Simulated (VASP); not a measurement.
A convergence study with VASP on MnPt3 (space group Pm-3m): one setting is varied, all else stays as given below, so the limit is that of these other settings.

```
CELL_PARAMETERS angstrom
      3.95750     0.00000     0.00000
      0.00000     3.95750     0.00000
      0.00000     0.00000     3.95750
ATOMIC_POSITIONS crystal
  Mn 0.00000 0.00000 0.00000
  Pt 0.00000 0.50000 0.50000
  Pt 0.50000 0.00000 0.50000
  Pt 0.50000 0.50000 0.00000
```

All values below come from PBEsol GGA, VASP's PBE PAW potentials (set 64) (plane waves; VASP 6.6.1). The tightest run used: 550 eV cut-off, 17×17×17 Γ-centred mesh, first-order Methfessel-Paxton smearing of 0.10 eV, potentials Mn_pv Pt.

Other spin orders were not tried in this run.

Problem. The settings run are 1×1×1 mesh; 2×2×2 mesh; 3×3×3 mesh; 4×4×4 mesh; 5×5×5 mesh; 6×6×6 mesh; 7×7×7 mesh; 8×8×8 mesh; 9×9×9 mesh; 10×10×10 mesh; 11×11×11 mesh; 12×12×12 mesh; 13×13×13 mesh; 14×14×14 mesh; 15×15×15 mesh; 16×16×16 mesh; 17×17×17 mesh. From which on does the stress (every component) stay within 0.5 GPa of the tightest run?

Solution. From 6×6×6 mesh on: it is off by 0.22 there and by no more than 0.5 in any finer run, while 5×5×5 mesh is off by 0.85.
```
setting        E (eV/atom)  pressure (GPa)  moment (μB)  irreducible k-points  difference judged (GPa)
-------------  -----------  --------------  -----------  --------------------  -----------------------
1×1×1 mesh         -4.6431           41.72       11.007                     1                    55.63
2×2×2 mesh         -7.8676          -15.69        4.259                     4                     1.79
3×3×3 mesh         -8.0086          -14.76        4.419                     4                     0.85
4×4×4 mesh         -7.9058          -12.76        4.930                    10                     1.15
5×5×5 mesh         -7.9004          -13.06        4.457                    10                     0.85
6×6×6 mesh         -7.9102          -13.68        4.129                    20                     0.22
7×7×7 mesh         -7.9225          -13.94        4.277                    20                     0.04
8×8×8 mesh         -7.9208          -14.13        4.186                    35                     0.23
9×9×9 mesh         -7.9180          -13.56        4.450                    35                     0.34
10×10×10 mesh      -7.9164          -13.67        4.294                    56                     0.23
11×11×11 mesh      -7.9177          -13.89        4.216                    56                     0.02
12×12×12 mesh      -7.9182          -14.00        4.209                    84                     0.09
13×13×13 mesh      -7.9188          -13.83        4.286                    84                     0.07
14×14×14 mesh      -7.9181          -13.71        4.340                   120                     0.19
15×15×15 mesh      -7.9180          -13.81        4.289                   120                     0.09
16×16×16 mesh      -7.9181          -13.94        4.232                   165                     0.03
17×17×17 mesh      -7.9181          -13.90        4.242                   165                     0.00
```

VASP warned of too few bands at 1×1×1 mesh; 2×2×2 mesh; 6×6×6 mesh; 8×8×8 mesh; 10×10×10 mesh; 12×12×12 mesh; 14×14×14 mesh; 16×16×16 mesh.

Left out are rungs that failed or repeat a setting and relaxations that didn't move; long series are thinned to 24 rows.

The structure comes from a computed database's MnPt3 entry (Pm-3m); how it stands against other phases isn't given here. The cell was not relaxed at this level. VASP warned that the highest band is occupied, so more bands are needed.
